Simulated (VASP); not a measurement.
A convergence study with VASP on Co (hcp): a few settings are varied, all else stays as given below, so the limit is that of these other settings. The cell's lengths are 1 % over those of the tabulated start and one atom is moved, so it is off equilibrium.

```xyz
2
Lattice="1.2675 -2.1955 0.0000 1.2675 2.1955 0.0000 0.0000 0.0000 4.1107" Properties=species:S:1:pos:R:3 pbc="T T T"
Co     1.2675     0.7318     1.0277
Co     1.3281    -0.7318     3.0830
```
Starting moments (μB, in the order of the record's atoms Co Co): 1.8 1.8.

These are PBE GGA, VASP's PBE PAW potentials (set 64) (plane waves; VASP) values and carry that method's errors. The last row used: 550 eV cut-off, 14×14×8 Γ-centred mesh, first-order Methfessel-Paxton smearing of 0.10 eV, potentials Co.

```json
[
 {"setting": "ALGO = Normal, EDIFF = 1E-2", "E (eV/atom)": "-7.0092", "pressure (GPa)": "-9.67", "largest force (eV/Å)": "0.098", "moment (μB)": "3.332", "electronic steps": "10"},
 {"setting": "ALGO = Normal, EDIFF = 1E-3", "E (eV/atom)": "-7.0093", "pressure (GPa)": "-8.13", "largest force (eV/Å)": "0.098", "moment (μB)": "3.333", "electronic steps": "10"},
 {"setting": "ALGO = Normal, EDIFF = 1E-4", "E (eV/atom)": "-7.0093", "pressure (GPa)": "-9.76", "largest force (eV/Å)": "0.100", "moment (μB)": "3.330", "electronic steps": "11"},
 {"setting": "ALGO = Normal, EDIFF = 1E-5", "E (eV/atom)": "-7.0093", "pressure (GPa)": "-9.83", "largest force (eV/Å)": "0.100", "moment (μB)": "3.327", "electronic steps": "12"},
 {"setting": "ALGO = Normal, EDIFF = 1E-6", "E (eV/atom)": "-7.0093", "pressure (GPa)": "-9.93", "largest force (eV/Å)": "0.100", "moment (μB)": "3.328", "electronic steps": "14"},
 {"setting": "ALGO = Normal, EDIFF = 1E-7", "E (eV/atom)": "-7.0093", "pressure (GPa)": "-9.88", "largest force (eV/Å)": "0.100", "moment (μB)": "3.329", "electronic steps": "16"},
 {"setting": "ALGO = Normal, EDIFF = 1E-8", "E (eV/atom)": "-7.0093", "pressure (GPa)": "-9.88", "largest force (eV/Å)": "0.100", "moment (μB)": "3.328", "electronic steps": "19"},
 {"setting": "ALGO = Normal, EDIFF = 1E-9", "E (eV/atom)": "-7.0093", "pressure (GPa)": "-9.88", "largest force (eV/Å)": "0.100", "moment (μB)": "3.328", "electronic steps": "19"},
 {"setting": "ALGO = Fast, EDIFF = 1E-2", "E (eV/atom)": "-7.0093", "pressure (GPa)": "-10.23", "largest force (eV/Å)": "0.099", "moment (μB)": "3.333", "electronic steps": "10"},
 {"setting": "ALGO = Fast, EDIFF = 1E-3", "E (eV/atom)": "-7.0093", "pressure (GPa)": "-8.47", "largest force (eV/Å)": "0.099", "moment (μB)": "3.332", "electronic steps": "10"},
 {"setting": "ALGO = Fast, EDIFF = 1E-4", "E (eV/atom)": "-7.0093", "pressure (GPa)": "-7.49", "largest force (eV/Å)": "0.101", "moment (μB)": "3.329", "electronic steps": "11"},
 {"setting": "ALGO = Fast, EDIFF = 1E-5", "E (eV/atom)": "-7.0093", "pressure (GPa)": "-11.33", "largest force (eV/Å)": "0.100", "moment (μB)": "3.328", "electronic steps": "13"},
 {"setting": "ALGO = Fast, EDIFF = 1E-6", "E (eV/atom)": "-7.0093", "pressure (GPa)": "-9.88", "largest force (eV/Å)": "0.100", "moment (μB)": "3.329", "electronic steps": "15"},
 {"setting": "ALGO = Fast, EDIFF = 1E-7", "E (eV/atom)": "-7.0093", "pressure (GPa)": "-9.85", "largest force (eV/Å)": "0.100", "moment (μB)": "3.328", "electronic steps": "17"},
 {"setting": "ALGO = Fast, EDIFF = 1E-8", "E (eV/atom)": "-7.0093", "pressure (GPa)": "-9.89", "largest force (eV/Å)": "0.100", "moment (μB)": "3.328", "electronic steps": "19"},
 {"setting": "ALGO = Fast, EDIFF = 1E-9", "E (eV/atom)": "-7.0093", "pressure (GPa)": "-9.88", "largest force (eV/Å)": "0.100", "moment (μB)": "3.328", "electronic steps": "21"},
 {"setting": "ALGO = All, EDIFF = 1E-3", "E (eV/atom)": "-7.0092", "pressure (GPa)": "-9.39", "largest force (eV/Å)": "0.103", "moment (μB)": "3.314", "electronic steps": "14"},
 {"setting": "ALGO = All, EDIFF = 1E-4", "E (eV/atom)": "-7.0093", "pressure (GPa)": "-9.88", "largest force (eV/Å)": "0.101", "moment (μB)": "3.328", "electronic steps": "16"},
 {"setting": "ALGO = All, EDIFF = 1E-5", "E (eV/atom)": "-7.0093", "pressure (GPa)": "-9.86", "largest force (eV/Å)": "0.100", "moment (μB)": "3.329", "electronic steps": "18"},
 {"setting": "ALGO = All, EDIFF = 1E-6", "E (eV/atom)": "-7.0093", "pressure (GPa)": "-9.87", "largest force (eV/Å)": "0.100", "moment (μB)": "3.329", "electronic steps": "20"},
 {"setting": "ALGO = All, EDIFF = 1E-7", "E (eV/atom)": "-7.0093", "pressure (GPa)": "-9.90", "largest force (eV/Å)": "0.100", "moment (μB)": "3.329", "electronic steps": "22"},
 {"setting": "ALGO = All, EDIFF = 1E-8", "E (eV/atom)": "-7.0093", "pressure (GPa)": "-9.89", "largest force (eV/Å)": "0.100", "moment (μB)": "3.328", "electronic steps": "26"},
 {"setting": "ALGO = All, EDIFF = 1E-9", "E (eV/atom)": "-7.0093", "pressure (GPa)": "-9.88", "largest force (eV/Å)": "0.100", "moment (μB)": "3.328", "electronic steps": "27"}
]
```

Left out are rungs that failed or repeat a setting and relaxations that didn't move; long series are thinned to 24 rows.

The compound is Co in the hcp structure. The cell was not relaxed at this level, it is distorted from the ideal structure. The spin order is the one that the start imposed; others were not tried in this run.
